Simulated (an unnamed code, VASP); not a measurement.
**Cross-check of Ag (Ag wire along [100], 21 atoms a period) between VASP and the unnamed code**

Wanted: the spread between two codes on one cell, functional and k mesh. Of the first pair: The structure shown is the start of the unnamed-code relaxation below; VASP solves that cell, so the two are compared at the walk's first step.

Main program and level: unnamed code; plane waves, with VASP 6.6.1 beside it; PBE.

**1. The starting structure**

The cell holds 21 atoms: 21 Ag. Its edges and angles: a = 15.100 Å, b = 15.100 Å, c = 4.150 Å, α = 90.0°, β = 90.0°, γ = 90.0°. Vacuum lies along a and b. The structure's axis is c.

**2. The unnamed code: relaxation, PBE**

The unnamed code runs on its PAW soft_1 files.

The two programs are compared at the cell with which this relaxation starts, whose forces are those of its first step.

Contents of input.yaml:

```yaml
crystal:
  lattice:
    - [15.1, 0.0, 0.0]
    - [0.0, 15.1, 0.0]
    - [0.0, 0.0, 4.15]
  atoms:
    - { symbol: Ag, position: [0.225165563, 0.5, 0.0] }
    - { symbol: Ag, position: [0.362582781, 0.362582781, 0.0] }
    - { symbol: Ag, position: [0.362582781, 0.637417219, 0.0] }
    - { symbol: Ag, position: [0.5, 0.225165563, 0.0] }
    - { symbol: Ag, position: [0.5, 0.5, 0.0] }
    - { symbol: Ag, position: [0.5, 0.774834437, 0.0] }
    - { symbol: Ag, position: [0.637417219, 0.362582781, 0.0] }
    - { symbol: Ag, position: [0.637417219, 0.637417219, 0.0] }
    - { symbol: Ag, position: [0.774834437, 0.5, 0.0] }
    - { symbol: Ag, position: [0.225165563, 0.362582781, 0.5] }
    - { symbol: Ag, position: [0.225165563, 0.637417219, 0.5] }
    - { symbol: Ag, position: [0.362582781, 0.225165563, 0.5] }
    - { symbol: Ag, position: [0.362582781, 0.5, 0.5] }
    - { symbol: Ag, position: [0.362582781, 0.774834437, 0.5] }
    - { symbol: Ag, position: [0.5, 0.362582781, 0.5] }
    - { symbol: Ag, position: [0.5, 0.637417219, 0.5] }
    - { symbol: Ag, position: [0.637417219, 0.225165563, 0.5] }
    - { symbol: Ag, position: [0.637417219, 0.5, 0.5] }
    - { symbol: Ag, position: [0.637417219, 0.774834437, 0.5] }
    - { symbol: Ag, position: [0.774834437, 0.362582781, 0.5] }
    - { symbol: Ag, position: [0.774834437, 0.637417219, 0.5] }
kpoints:
  mp_grid: { grid: [1, 1, 20] }
scf:
  occupations: { method: fermi_dirac, width: 0.05 }
hamiltonian:
  xc: pbe
  pseudopotentials: { kind: paw, paw: { folder: soft_1 } }
relax:
  cell: { fix: [a, b, alpha, beta, gamma] }
  max_steps: 45
  f_tol: 0.03
```

Command:

```console
$ dft run input.yaml --threads 4 --pin off --max-ram 16384MiB --backend cpu --events-out ev --progress --plain --runs-dir out
```

Numbers of over 12 decimals in the logs are rounded to 6 here.

Output:

```text
Engine: dft, aarch64-unknown-linux-gnu
Pseudopotentials: kind: paw
Pseudopotential: Ag, paw, valence charge 19, recommended cutoff 420 eV (normal), soft_1/Ag.paw
Functional definition: PBE
  parameter kappa = 0.804
  parameter beta = 0.066725
  exchange = pbe_x(kappa = kappa, mu = beta*pi^2/3)
  correlation = pbe_c(beta = beta)
Crystal: 21 atoms, lattice volume = 946.242 Å³
Basis set: ecut = 420 eV, 18373 PW (Γ), exchange–correlation on 216×216×60 points (8 copies of the dense FFT grid, shifted against one another)
Bands: 240, of which v1, the nominal top of the filled ones, is band 200 counted from 1 (199 counted from 0)
Symmetry: 16 space group operations
Space group: P4/mmm (ITA 123), of the structure as read, at distance tolerance 9.8e-5 Å
k-points: 11 of 20
Non-local potential: Ag, projectors of the file, l = 0: 3, l = 1: 2, l = 2: 2, l = 3: 1
PAW form: soft (Blöchl's): semilocal exchange-correlation on the pseudo side does not see the compensation charge
PAW one-centre angular grid: Ag, 590 points (default); XC on 64 Gauss nodes
Initial density: superposition of atomic densities (neutral atoms: chi_scale 0, normalization atom)
Initial wavefunctions: pseudopotential atomic-orbital guess
Functional: x = pbe(κ = 0.804, μ = 0.219515), c = pbe(β = 0.066725)
SCF iter   1: F=—  HF=-159398.319024 eV  |F-HF|=—  |Δ(HF+E_count)|=         —  Δρ=3.34e-2  dr2=1.50e1  ethr=3.10e-3  ⟨swp⟩=6.1  Hψ=9923  notcnv=0  defer=124
preconditioner: auto → LDOS  [metal: Δε(μ)=0.018 eV  Ē_g=7.944 eV  σ=0.050 eV  W_gap=0.09  n_scr=222 (ndim 8)  ℏωp=18.3 eV  f_vac=0.524  D(μ)=9.10/eV (n_scr^D=36)  β→1.0]
SCF iter   2: F=—  HF=-159400.179528 eV  |F-HF|=—  |Δ(HF+E_count)|=    1.86e0  Δρ=4.71e-2  dr2=1.99e1  ethr=3.10e-3  ⟨swp⟩=2.7  Hψ=5634  notcnv=0  defer=314
SCF iter   3: F=—  HF=-159394.583581 eV  |F-HF|=—  |Δ(HF+E_count)|=    5.60e0  Δρ=6.58e-3  dr2=3.19e-1  ethr=3.10e-3  ⟨swp⟩=2.0  Hψ=5140  notcnv=0  defer=305
SCF iter   4: F=—  HF=-159394.582696 eV  |F-HF|=—  |Δ(HF+E_count)|=   8.86e-4  Δρ=2.12e-3  dr2=4.48e-2  ethr=7.98e-5  ⟨swp⟩=2.0  Hψ=5048  notcnv=0  defer=305
SCF iter   5: F=—  HF=-159394.576473 eV  |F-HF|=—  |Δ(HF+E_count)|=   6.22e-3  Δρ=7.30e-4  dr2=4.80e-3  ethr=1.12e-5  ⟨swp⟩=2.0  Hψ=4613  notcnv=0  defer=305
SCF iter   6: F=—  HF=-159394.577299 eV  |F-HF|=—  |Δ(HF+E_count)|=   8.26e-4  Δρ=2.05e-4  dr2=5.01e-4  ethr=1.20e-6  ⟨swp⟩=2.0  Hψ=4535  notcnv=0  defer=305
SCF iter   7: F=—  HF=-159394.577351 eV  |F-HF|=—  |Δ(HF+E_count)|=   5.11e-5  Δρ=6.70e-5  dr2=4.35e-5  ethr=1.25e-7  ⟨swp⟩=2.0  Hψ=3758  notcnv=0  defer=305
SCF iter   8: F=—  HF=-159394.578571 eV  |F-HF|=—  |Δ(HF+E_count)|=   1.22e-3  Δρ=2.89e-5  dr2=7.06e-6  ethr=1.09e-8  ⟨swp⟩=2.0  Hψ=4447  notcnv=0  defer=305
SCF iter   9: F=—  HF=-159394.578573 eV  |F-HF|=—  |Δ(HF+E_count)|=   2.30e-6  Δρ=1.25e-5  dr2=1.22e-6  ethr=1.77e-9  ⟨swp⟩=2.2  Hψ=4306  notcnv=0  defer=305
SCF iter  10: F=-159394.578573 eV  HF=-159394.578574 eV  |F-HF|=9.23e-9  |Δ(HF+E_count)|=   4.74e-7  Δρ=3.03e-6  dr2=9.10e-8  ethr=2.51e-11  ⟨swp⟩=3.0  Hψ=11078  notcnv=0
SCF 1 converged in 10 iterations: F = -159394.578573 eV  dr2 = 9.10e-8
  greatest PAW one-centre occupation: 1.001 electrons in one spin orbital (limit 2), on the Ag atom at site 4 (counted from 0), in its partial waves of l = 0
relax step   1: F+E_penalty+E_count = -159394.57857350 eV  Δ(F+E_penalty+E_count) = +0.000e0 eV  max|allowed force component| = 3.070e-1 eV/Å  Δτ_max = 0.0000 Å  P = -1.275 GPa  Ω = 946.242 Å³  fix = [a, b, alpha, beta, gamma]  reactions: a -0.990, b -0.990 GPa  (10 SCF iters, dr2 threshold 1.00e-7 eV, accepted)
[...]
relax step  11: F+E_penalty+E_count = -159396.08918689 eV  Δ(F+E_penalty+E_count) = -1.378e-3 eV  max|allowed force component| = 7.191e-2 eV/Å  Δτ_max = 0.0305 Å  P = -0.159 GPa  Ω = 661.356 Å³  energy of the carried Pulay correction = +6.442e-2 eV  fix = [a, b, alpha, beta, gamma]  reactions: a -0.195, b -0.195 GPa  (6 SCF iters, dr2 threshold 5.72e-7 eV, accepted)
[...]
relax step  12: F+E_penalty+E_count = -159396.09394488 eV  Δ(F+E_penalty+E_count) = -4.758e-3 eV  max|allowed force component| = 5.164e-3 eV/Å  Δτ_max = 0.0215 Å  P = -0.211 GPa  Ω = 659.302 Å³  energy of the carried Pulay correction = +6.498e-2 eV  fix = [a, b, alpha, beta, gamma]  reactions: a -0.321, b -0.321 GPa  (6 SCF iters, dr2 threshold 3.23e-7 eV, accepted)
[...]
relax step  13: F+E_penalty+E_count = -159396.06627965 eV  Δ(F+E_penalty+E_count) = +2.767e-2 eV  max|allowed force component| = 5.148e-3 eV/Å  Δτ_max = 0.0000 Å  P = -0.224 GPa  Ω = 659.302 Å³  fix = [a, b, alpha, beta, gamma]  reactions: a -0.325, b -0.325 GPa  stress off target by 2.17e-2 GPa on what of the cell is left free  SCF on the basis re-selected at this cell (its energy is not comparable with the rows above)  (8 SCF iters)
basis re-selected at this cell: Δ(F+E_penalty+E_count) = +2.767e-2 eV, ΔP = -0.013 GPa vs the last step (what re-selecting the basis moved, of the pressure what is left beyond the Pulay correction that the steps carried, after the strain that the cell walked since its last selection, with what the two solves' SCF thresholds leave and, on support functions, any second-order correction that the steps lacked; it is no measure of the basis error at this ecutwfc). The dense FFT grid was sized anew with the basis: this SCF ran on 108×108×20 points, the steps before it on 108×108×30, so part of this shift can come from that change (see relax.cell in the input reference). [rest of the remark cut]
SCF converged after 8 iterations
Free energy (F): -159396.066280 eV
Harris-Foulkes:  -159396.066280 eV  (|F-HF|=2.91e-11)
Internal energy: -159396.014298 eV  (E = F + TS)
E sigma→0 (E₀):  -159396.040289 eV
Entropy (-TS):   -0.051982 eV (-2.475 meV/atom)
Fermi energy:    7.421825 eV
--- Per-component energies (eV) ---
  E_band       = -8774.002772
  E_kinetic    = 9821.843725
  E_local      = -182988.454831  (includes V_loc(G=0)·N_el)
  E_nonlocal   = 673.235340
  E_hartree    = 89228.223546
  E_xc         = -3325.742186
  E_vxc        = -4206.969961  (∫ρ·V_xc dr)
  E_paw        = -83078.426102  (= ΣΔE_a)
  E_vpaw       = -10530.114748  (= ΣTr[D̂ρ^β])
  E_aug_tail   = 0.007749  (compensation charges beyond the density's cutoff)
  E_ewald      = 10273.298460
  E_smearing   = -0.051982  (= −TS)
  E_closure    = -0.000000  (closes the sum)
  Σ components = -159396.066280   (vs F -159396.066280, Δ=0.00e0)
--- Forces (eV/Å), atoms counted from 1 ---
  atom   1  Ag     0.00514790    -0.00000000     0.00000000
  atom   2  Ag     0.00018214     0.00018214     0.00000000
  atom   3  Ag     0.00018214    -0.00018214     0.00000000
  atom   4  Ag     0.00000000     0.00514790     0.00000000
  atom   5  Ag    -0.00000000    -0.00000000     0.00000000
  atom   6  Ag     0.00000000    -0.00514790     0.00000000
  atom   7  Ag    -0.00018214     0.00018214     0.00000000
  atom   8  Ag    -0.00018214    -0.00018214     0.00000000
  atom   9  Ag    -0.00514790     0.00000000     0.00000000
  atom  10  Ag     0.00058395     0.00436521     0.00000000
  atom  11  Ag     0.00058395    -0.00436521     0.00000000
  atom  12  Ag     0.00436521     0.00058395     0.00000000
  atom  13  Ag    -0.00435793     0.00000000     0.00000000
  atom  14  Ag     0.00436521    -0.00058395     0.00000000
  atom  15  Ag    -0.00000000    -0.00435793     0.00000000
  atom  16  Ag    -0.00000000     0.00435793     0.00000000
  atom  17  Ag    -0.00436521     0.00058395     0.00000000
  atom  18  Ag     0.00435793     0.00000000     0.00000000
  atom  19  Ag    -0.00436521    -0.00058395     0.00000000
  atom  20  Ag    -0.00058395     0.00436521     0.00000000
  atom  21  Ag    -0.00058395    -0.00436521     0.00000000
  max |Σ_I F_I| component: 8.67e-19 eV/Å
--- Stress (GPa, compression-positive) ---
       -0.325275       0.000000       0.000000
        0.000000      -0.325275       0.000000
        0.000000       0.000000      -0.021673
  P = ⅓ Tr σ = -0.2241 GPa (-2.241 kbar)
--- Relaxed structure (12 steps of the walk, 12 accepted, 1 SCFs on fresh bases) ---
  F+E_penalty+E_count = -159396.06627965 eV   max|allowed force component| = 5.148e-3 eV/Å   (the final SCF, on the basis selected at the relaxed cell)
  cell:  # Å, volume = 659.3023 Å³
    - [15.1, 0.0, 0.0]
    - [0.0, 15.1, 0.0]
    - [0.0, 0.0, 2.891550]
  atoms:
    - { symbol: Ag, position: [0.164428, 0.5, 0.0] }
    - { symbol: Ag, position: [0.337661, 0.337661, 0.0] }
    - { symbol: Ag, position: [0.337661, 0.662339, 0.0] }
    - { symbol: Ag, position: [0.5, 0.164428, 0.0] }
    - { symbol: Ag, position: [0.5, 0.5, 0.0] }
    - { symbol: Ag, position: [0.5, 0.835572, 0.0] }
    - { symbol: Ag, position: [0.662339, 0.337661, 0.0] }
    - { symbol: Ag, position: [0.662339, 0.662339, 0.0] }
    - { symbol: Ag, position: [0.835572, 0.5, 0.0] }
    - { symbol: Ag, position: [0.177360, 0.337135, 0.5] }
    - { symbol: Ag, position: [0.177360, 0.662865, 0.5] }
    - { symbol: Ag, position: [0.337135, 0.177360, 0.5] }
    - { symbol: Ag, position: [0.334492, 0.5, 0.5] }
    - { symbol: Ag, position: [0.337135, 0.822640, 0.5] }
    - { symbol: Ag, position: [0.5, 0.334492, 0.5] }
    - { symbol: Ag, position: [0.5, 0.665508, 0.5] }
    - { symbol: Ag, position: [0.662865, 0.177360, 0.5] }
    - { symbol: Ag, position: [0.665508, 0.5, 0.5] }
    - { symbol: Ag, position: [0.662865, 0.822640, 0.5] }
    - { symbol: Ag, position: [0.822640, 0.337135, 0.5] }
    - { symbol: Ag, position: [0.822640, 0.662865, 0.5] }
```

The job ended after 13 min (4 threads of Arm Neoverse V1, shared host; peak memory 4.5 GiB).

Reading the cycles: dr2 is the Hartree energy of the density residual (eV), the measure of convergence; HF is the Harris–Foulkes estimate of the energy, which meets the free energy F at convergence.

[end of part 1 of 2]

[Lines on the potential files, build, host, timing and source positions are cut from VASP's logs without a mark.]

[Logs are printed without paths, hosts, clocks, repeated set-up lines and the standing remarks that a program may print on its own settings, such as how far it seeks lower states.]

[Hosts, paths, dates, database ids (printed as entryN), source tags and the programs' standing remarks are cut or masked in the printed files.]

[VASP runs that did not converge can be left out without a line of their own.]
